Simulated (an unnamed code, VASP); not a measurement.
# Cross-check of CuF between VASP and the unnamed code

One calculation is typed for both programs; each brings its own data sets and cutoff. How far apart do they land? The cell is generated by rule, not measured, and may not be a known phase. The cell is taken from a series of runs on this material, whose earlier steps may have relaxed or scaled it; both programs get it as it stands.

Method: plane waves, with VASP 6.6.1 beside it; zone-centre phonons at PBEsol, in the unnamed code.

The structure was built from a prototype and need not be the compound's stable phase.

### 1. The starting structure

It takes space group P2_1/m (No. 11, monoclinic). Conventional cell: a = 2.808 Å, b = 6.923 Å, c = 2.814 Å, α = 90.00°, β = 119.90°, γ = 90.00°. Nearest to Cu lie 2 F at 1.84 Å. Nearest to F lie 2 Cu at 1.84 Å. Farther neighbours and most contacts between anions are not listed.

### 2. VASP: zone-centre phonons, PBEsol

Second derivatives magnify differences that forces hide, and they need a tight electronic threshold.

Lines of VASP's logs that name or quote its potential files are left out.

INCAR

```
SYSTEM = CuF
PREC = Accurate
ENCUT = 600
EDIFF = 1E-08
NELM = 120
ISMEAR = 0
SIGMA = 0.01
LREAL = .FALSE.
ALGO = Normal
GGA = PS
NBANDS = 24
LASPH = .TRUE.
LORBIT = 11
LWAVE = .FALSE.
LCHARG = .FALSE.
ISIF = 2
IBRION = 8
LEPSILON = .TRUE.
GGA_COMPAT = .FALSE.
EFERMI = MIDGAP
KPAR = 2
```

POSCAR

```
CuF
1.0
    2.8075790115      0.0000000000     -0.0002350588
    0.0000000000      6.9227262429      0.0000000000
   -1.4027118465      0.0000000000      2.4397286497
Cu F
2 2
Direct
    0.0000000000      0.0000000000      0.0000000000
    0.0000000000      0.5000000000      0.0000000000
    0.8664161605      0.7500000000      0.7382659792
    0.1335838395      0.2500000000      0.2617340208
```

KPOINTS

```
Automatic mesh
0
Gamma
12 6 12
0 0 0
```

The projector-augmented-wave data sets are Cu and F (PBE family, release 64).

Started as:

```sh
$ mpirun -np 2 vasp_std
```

Numbers of over 12 decimals in the logs are rounded to 6 here.

Log:

```text
[banner, memory and clock lines left out]
running    2 mpi-ranks, on    1 nodes
 distrk:  each k-point on    1 cores,    2 groups
 distr:  one band on    1 cores,    1 groups

 POSCAR found type information on POSCAR CuF
 POSCAR found :  2 types and       4 ions
|                                                                             |
|               ----> ADVICE to this user running VASP <----                  |
|                                                                             |
|     You enforced a specific xc type in the INCAR file but a different       |
|     [... a line on the potential file left out ...]
|     I HOPE YOU KNOW WHAT YOU ARE DOING!                                     |
|                                                                             |

 LDA part: xc-table for (Slater+PW92), standard interpolation
 POSCAR, INCAR and KPOINTS ok, starting setup
 FFT: planning ... GRIDC
 FFT: planning ... GRID_SOFT
 FFT: planning ... GRID
 WAVECAR not read
 entering main loop
       N       E                     dE             d eps       ncg     rms          rms(c)
DAV:   1     0.368162309075E+03    0.36816E+03   -0.19716E+04 14744   0.255E+03
DAV:   2     0.287950902396E+02   -0.33937E+03   -0.31988E+03 14480   0.461E+02
DAV:   3    -0.177631115820E+02   -0.46558E+02   -0.45183E+02 18912   0.194E+02
DAV:   4    -0.190191911701E+02   -0.12561E+01   -0.12544E+01 16992   0.327E+01
DAV:   5    -0.190370070511E+02   -0.17816E-01   -0.17815E-01 18848   0.355E+00    0.126E+01
DAV:   6    -0.178690190643E+02    0.11680E+01   -0.24219E+01 19424   0.111E+02    0.905E+00
DAV:   7    -0.162535287325E+02    0.16155E+01   -0.63012E+00 17984   0.834E+01    0.219E+00
DAV:   8    -0.162551819773E+02   -0.16532E-02   -0.57141E-01 21720   0.704E+00    0.104E+00
DAV:   9    -0.162360960266E+02    0.19086E-01   -0.31278E-02 19736   0.315E+00    0.345E-01
DAV:  10    -0.162350711339E+02    0.10249E-02   -0.15069E-02 22592   0.245E+00    0.139E-01
DAV:  11    -0.162348116538E+02    0.25948E-03   -0.96702E-04 22240   0.695E-01    0.439E-02
DAV:  12    -0.162348119580E+02   -0.30425E-06   -0.19446E-04 22128   0.217E-01    0.143E-02
DAV:  13    -0.162348111765E+02    0.78149E-06   -0.15904E-05 22056   0.727E-02    0.431E-03
DAV:  14    -0.162348110184E+02    0.15818E-06   -0.23444E-06 20712   0.323E-02    0.124E-03
DAV:  15    -0.162348109775E+02    0.40896E-07   -0.11527E-07 21424   0.751E-03    0.278E-04
DAV:  16    -0.162348109657E+02    0.11732E-07   -0.85001E-09  9760   0.153E-03    0.154E-04
DAV:  17    -0.162348109623E+02    0.34615E-08   -0.47586E-09  8632   0.138E-03
   1 F= -.16234811E+02 E0= -.16234811E+02  d E =-.521251-130
 Linear response reoptimize wavefunctions to high precision
DAV:   1    -0.162348109626E+02   -0.34743E-09   -0.22146E-09  9288   0.577E-04
DAV:   2    -0.162348109627E+02   -0.47294E-10   -0.28620E-10  8424   0.203E-04
 Linear response G [H, r] |phi>, progress :
  Direction:   1
       N       E                     dE             d eps       ncg     rms
RMM:   1    -0.102434701711E+03   -0.10243E+03   -0.11991E+02 18767   0.296E+02
RMM:   2    -0.107280783308E+03   -0.48461E+01   -0.26821E+01 20751   0.572E+01
RMM:   3    -0.108204980376E+03   -0.92420E+00   -0.35012E+00 23415   0.137E+01
RMM:   4    -0.108217687670E+03   -0.12707E-01   -0.81084E-02 23841   0.214E+00
RMM:   5    -0.108218618842E+03   -0.93117E-03   -0.41705E-03 23853   0.419E-01
RMM:   6    -0.108218681701E+03   -0.62859E-04   -0.24341E-04 24147   0.955E-02
RMM:   7    -0.108218687424E+03   -0.57223E-05   -0.24259E-05 24025   0.241E-02
RMM:   8    -0.108218687638E+03   -0.21414E-06   -0.47152E-06 23899   0.712E-03
RMM:   9    -0.108218687800E+03   -0.16236E-06   -0.45206E-06 23262   0.258E-03
RMM:  10    -0.108218687841E+03   -0.41182E-07   -0.47419E-06 21068   0.141E-03
RMM:  11    -0.108218687821E+03    0.19858E-07   -0.44996E-06 16307   0.109E-03
RMM:  12    -0.108218687881E+03   -0.59241E-07   -0.50771E-06 12082   0.104E-03
RMM:  13    -0.108218687834E+03    0.47003E-07   -0.45965E-06 10320   0.105E-03
RMM:  14    -0.108218687864E+03   -0.29840E-07   -0.48979E-06  9911   0.105E-03
 Linear response G [H, r] |phi>, progress :
  Direction:   2
       N       E                     dE             d eps       ncg     rms
RMM:   1    -0.100728883399E+03   -0.10073E+03   -0.30207E+02 19398   0.422E+02
RMM:   2    -0.102022566496E+03   -0.12937E+01   -0.18783E+01 20403   0.758E+01
RMM:   3    -0.105430275008E+03   -0.34077E+01   -0.10804E+01 23348   0.250E+01
RMM:   4    -0.105543896486E+03   -0.11362E+00   -0.37145E-01 23589   0.443E+00
RMM:   5    -0.105552358668E+03   -0.84622E-02   -0.27742E-02 24048   0.107E+00
RMM:   6    -0.105552916206E+03   -0.55754E-03   -0.26311E-03 24056   0.263E-01
RMM:   7    -0.105552976574E+03   -0.60367E-04   -0.27692E-04 24061   0.765E-02
[...]
RMM:  14    -0.709137513591E+00   -0.71704E-06   -0.98549E-08 19498   0.149E-04    0.851E-06
 change of polarisation eV/A/(eV/A) component  3 :    -0.002     0.004     1.360
 dielectric tensor                  component  3 :    -0.006     0.014     6.188
 Linear response DOF=           6
 Linear response progress:
  Degree of freedom:   1/  6
       N       E                     dE             d eps       ncg     rms          rms(c)
[...]
Born effective charge ion    1 direction 2 :  -0.001   1.650  -0.108
 Linear response progress:
  Degree of freedom:   3/  6
       N       E                     dE             d eps       ncg     rms          rms(c)
RMM:   1    -0.240153190600E+00   -0.24015E+00   -0.24691E-01 29030   0.792E+00
RMM:   2    -0.237882934719E+00    0.22703E-02   -0.12449E-02 29850   0.107E+00    0.149E-01
RMM:   3    -0.237536916775E+00    0.34602E-03   -0.12032E-03 32646   0.263E-01    0.912E-02
RMM:   4    -0.237315692262E+00    0.22122E-03   -0.37428E-04 32659   0.140E-01    0.120E-02
RMM:   5    -0.237304594508E+00    0.11098E-04   -0.16532E-05 34404   0.284E-02    0.754E-03
RMM:   6    -0.237266467225E+00    0.38127E-04   -0.11250E-06 33813   0.895E-03    0.205E-03
RMM:   7    -0.237254847859E+00    0.11619E-04   -0.12592E-06 34983   0.262E-03    0.425E-04
RMM:   8    -0.237251637916E+00    0.32099E-05    0.23503E-07 30527   0.994E-04    0.195E-04
RMM:   9    -0.237250123452E+00    0.15145E-05    0.24262E-08 31714   0.548E-04    0.553E-05
RMM:  10    -0.237249233028E+00    0.89042E-06   -0.31004E-08 36101   0.258E-04    0.227E-05
RMM:  11    -0.237249308235E+00   -0.75207E-07   -0.16929E-08 35147   0.811E-05    0.127E-05
RMM:  12    -0.237249311510E+00   -0.32750E-08   -0.12727E-08 34490   0.684E-05    0.536E-06
 first order change of Fermi-energy  -0.11976E-04
 force on displaced ion       1 direction 3 :  -0.031  -6.592  -3.345
 Born effective charge ion    1 direction 3 :   0.001   0.253   0.873
 Linear response progress:
  Degree of freedom:   4/  6
       N       E                     dE             d eps       ncg     rms          rms(c)
RMM:   1    -0.520768502802E+00   -0.52077E+00    0.73285E-01 31117   0.456E+00
RMM:   2    -0.517625415036E+00    0.31431E-02   -0.45845E-03 18714   0.821E-01    0.105E-01
RMM:   3    -0.518766521875E+00   -0.11411E-02   -0.13000E-03 23432   0.263E-01    0.635E-02
RMM:   4    -0.520308433724E+00   -0.15419E-02   -0.10853E-04 21345   0.753E-02    0.638E-03
RMM:   5    -0.520292895468E+00    0.15538E-04   -0.14544E-05 22030   0.268E-02    0.361E-03
RMM:   6    -0.520237631065E+00    0.55264E-04   -0.10976E-06 20296   0.104E-02    0.148E-03
RMM:   7    -0.520223648507E+00    0.13983E-04   -0.23700E-07 20998   0.510E-03    0.382E-04
RMM:   8    -0.520238977909E+00   -0.15329E-04   -0.98061E-08 23174   0.193E-03    0.216E-04
RMM:   9    -0.520239494106E+00   -0.51620E-06   -0.17739E-08 24047   0.555E-04    0.484E-05
RMM:  10    -0.520237650615E+00    0.18435E-05   -0.16177E-08 21456   0.197E-04    0.114E-05
RMM:  11    -0.520237666332E+00   -0.15717E-07   -0.17701E-08 24484   0.101E-04    0.594E-06
RMM:  12    -0.520237736609E+00   -0.70277E-07   -0.17409E-08 24362   0.647E-05    0.195E-06
RMM:  13    -0.520237752016E+00   -0.15407E-07   -0.17581E-08 23502   0.565E-05    0.409E-07
RMM:  14    -0.520237752664E+00   -0.64758E-09   -0.17713E-08 20451   0.541E-05    0.213E-07
 first order change of Fermi-energy  -0.32555E-01
 force on displaced ion       3 direction 1 :  -0.234   0.000  -0.017
 Born effective charge ion    3 direction 1 :  -0.809   0.000  -0.001
 Linear response progress:
  Degree of freedom:   5/  6
       N       E                     dE             d eps       ncg     rms          rms(c)
RMM:   1    -0.617711764000E+00   -0.61771E+00    0.32221E-01 44826   0.649E+00
RMM:   2    -0.558308243257E+00    0.59404E-01   -0.21337E-02 27147   0.187E+00    0.153E-01
RMM:   3    -0.559859012432E+00   -0.15508E-02   -0.50002E-03 32789   0.572E-01    0.985E-02
RMM:   4    -0.560581451257E+00   -0.72244E-03   -0.23388E-04 29232   0.350E-01    0.505E-02
RMM:   5    -0.561014750073E+00   -0.43330E-03   -0.18749E-04 30204   0.149E-01    0.119E-02
RMM:   6    -0.560844648743E+00    0.17010E-03   -0.20402E-05 32779   0.554E-02    0.677E-03
RMM:   7    -0.560807303254E+00    0.37345E-04    0.11756E-05 34361   0.147E-02    0.204E-03
RMM:   8    -0.560838474457E+00   -0.31171E-04   -0.18691E-07 32880   0.423E-03    0.902E-04
RMM:   9    -0.560835022756E+00    0.34517E-05    0.12935E-07 34235   0.281E-03    0.383E-04
RMM:  10    -0.560832768024E+00    0.22547E-05    0.13950E-07 30899   0.953E-04    0.144E-04
RMM:  11    -0.560833074922E+00   -0.30690E-06   -0.29187E-07 35053   0.490E-04    0.462E-05
RMM:  12    -0.560834024575E+00   -0.94965E-06   -0.84866E-08 30809   0.243E-04    0.110E-05
RMM:  13    -0.560834038818E+00   -0.14243E-07   -0.66452E-08 35596   0.108E-04    0.445E-06
RMM:  14    -0.560833958849E+00    0.79969E-07   -0.73130E-08 35132   0.602E-05    0.203E-06
RMM:  15    -0.560833950218E+00    0.86311E-08   -0.69725E-08 34869   0.482E-05    0.140E-06
 first order change of Fermi-energy  -0.17414E-05
 force on displaced ion       3 direction 2 :  -0.000 -20.977   0.002
 Born effective charge ion    3 direction 2 :   0.000  -1.650   0.000
 Linear response progress:
  Degree of freedom:   6/  6
       N       E                     dE             d eps       ncg     rms          rms(c)
RMM:   1    -0.519994739875E+00   -0.51999E+00    0.76643E-01 30058   0.534E+00
RMM:   2    -0.516583746539E+00    0.34110E-02   -0.10169E-02 18554   0.118E+00    0.132E-01
RMM:   3    -0.517759635880E+00   -0.11759E-02   -0.23026E-03 21953   0.410E-01    0.679E-02
RMM:   4    -0.518413649504E+00   -0.65401E-03   -0.21844E-04 20587   0.162E-01    0.438E-02
RMM:   5    -0.519024034320E+00   -0.61038E-03   -0.65020E-05 19345   0.107E-01    0.134E-02
RMM:   6    -0.519238468673E+00   -0.21443E-03   -0.24818E-05 22248   0.469E-02    0.333E-03
RMM:   7    -0.519183807804E+00    0.54661E-04   -0.27474E-06 23360   0.140E-02    0.135E-03
RMM:   8    -0.519184015156E+00   -0.20735E-06   -0.32441E-08 23539   0.280E-03    0.446E-04
RMM:   9    -0.519185311345E+00   -0.12962E-05   -0.17301E-07 24475   0.765E-04    0.119E-04
RMM:  10    -0.519185062079E+00    0.24927E-06    0.11585E-08 21571   0.298E-04    0.333E-05
RMM:  11    -0.519184959698E+00    0.10238E-06   -0.12871E-08 24415   0.160E-04    0.130E-05
RMM:  12    -0.519185048038E+00   -0.88340E-07   -0.17814E-08 24252   0.806E-05    0.304E-06
RMM:  13    -0.519185077515E+00   -0.29477E-07   -0.13656E-08 24093   0.621E-05    0.107E-06
RMM:  14    -0.519185081635E+00   -0.41199E-08   -0.15509E-08 22918   0.566E-05    0.229E-07
 first order change of Fermi-energy   0.34123E+00
 force on displaced ion       3 direction 3 :  -0.017   0.000  -3.018
 Born effective charge ion    3 direction 3 :  -0.001   0.000  -0.873
 Born effective charges drift removed
 Linear response finished
```

(Continued in part 2 of 3.)

[Lines on the potential files, build, host, timing and source positions are cut from VASP's logs without a mark.]

[Logs are printed without paths, hosts, clocks, repeated set-up lines and the standing remarks that a program may print on its own settings, such as how far it seeks lower states.]

[Hosts, paths, dates, database ids (printed as entryN), source tags and the programs' standing remarks are cut or masked in the printed files.]
